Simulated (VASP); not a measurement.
The system is Sb2TeO2.

```
Sb Te O
1.0
     5.67101    0.00000    0.00000
    -0.03650    6.14360    0.00000
    -2.82614   -0.01888    6.20793
Sb Te O
4 2 4
Direct
  0.65645 0.07122 0.31296
  0.14645 0.57172 0.30018
  0.34254 0.07479 0.68792
  0.83276 0.57142 0.67560
  0.99504 0.94205 0.99455
  0.49732 0.44235 0.99775
  0.98609 0.72294 0.48540
  0.50501 0.22481 0.50289
  0.49157 0.72312 0.48993
  0.99917 0.22624 0.49883
```

The cell was built by a generator and needn't be a form met in nature.

| Quantity | Value |
| --- | --- |
| Program | VASP 6.6.1 |
| Task | relaxation of cell and atoms |
| Functional | PBE |
| Potentials or basis | VASP PAW PBE potentials, release 64 (Sb, Te, O) |
| Cutoff | 520 eV |
| k mesh | 4 × 4 × 4 |
| Occupations | gaussian, width 0.1 eV |
| Spin | no spin polarisation |

At the start: pressure 0.1 GPa; volume 21.63 Å³/atom.

How do energy, volume and symmetry change on relaxing?

Over 27 steps the energy falls by 2.4 meV/atom and the volume is 22.47 Å³/atom (+3.9 %); space group Fmm2 (No. 42, to 0.05 Å).

The path:
```
step  energy change (eV)  largest force (eV/Å)  pressure (GPa)  volume (Å³)
   1              0.0000                0.0871            0.09       216.29
   2             -0.0030                0.0823            0.09       216.68
   3             -0.0052                0.1276            0.08       217.33
   4             -0.0074                0.1002            0.06       217.71
   5             -0.0124                0.0964            0.00       218.88
   6             -0.0147                0.2342           -0.11       221.22
   7             -0.0151                0.1928           -0.11       220.60
   8             -0.0169                0.1605           -0.01       220.90
   9             -0.0189                0.1081            0.16       221.49
  10             -0.0169                0.1551            0.52       222.65
  11             -0.0192                0.0963            0.23       221.78
  12             -0.0205                0.0814            0.11       222.48
  13             -0.0208                0.1113           -0.16       223.63
  14             -0.0209                0.0945           -0.10       223.30
  15             -0.0220                0.0717           -0.05       223.63
  16             -0.0229                0.0674            0.01       224.24
  17             -0.0229                0.0690            0.01       224.34
  18             -0.0237                0.0400           -0.02       224.63
  19             -0.0237                0.0578           -0.06       224.88
  20             -0.0238                0.0489           -0.06       224.81
  21             -0.0241                0.0291            0.01       224.67
  22             -0.0242                0.0341            0.05       224.59
  23             -0.0243                0.0247           -0.03       224.75
  24             -0.0243                0.0237           -0.03       224.74
  25             -0.0244                0.0134            0.01       224.67
  26             -0.0244                0.0146            0.02       224.66
  27             -0.0244                0.0079            0.00       224.71
```

Final structure:
```
Sb Te O
1.0
     5.68974    0.01766   -0.00431
    -0.01774    6.37054    0.01151
    -2.84030   -0.01691    6.20161
Sb Te O
4 2 4
Direct
  0.65423 0.07978 0.30930
  0.15114 0.58000 0.30931
  0.33970 0.07958 0.68019
  0.83651 0.58005 0.68003
  0.99519 0.93028 0.99438
  0.49484 0.43019 0.99442
  0.99273 0.72293 0.49374
  0.49759 0.22244 0.49540
  0.49355 0.72304 0.49543
  0.99691 0.22236 0.49380
```

Run time: the PBE cell relaxation behind this (10 atoms in its input) needed 6.1 min (wall time) on 8 MPI ranks of AMD EPYC 9R45 (Zen 5). The command was `mpirun -np 8 vasp_std > vasp.out`. The host was shared with other jobs.
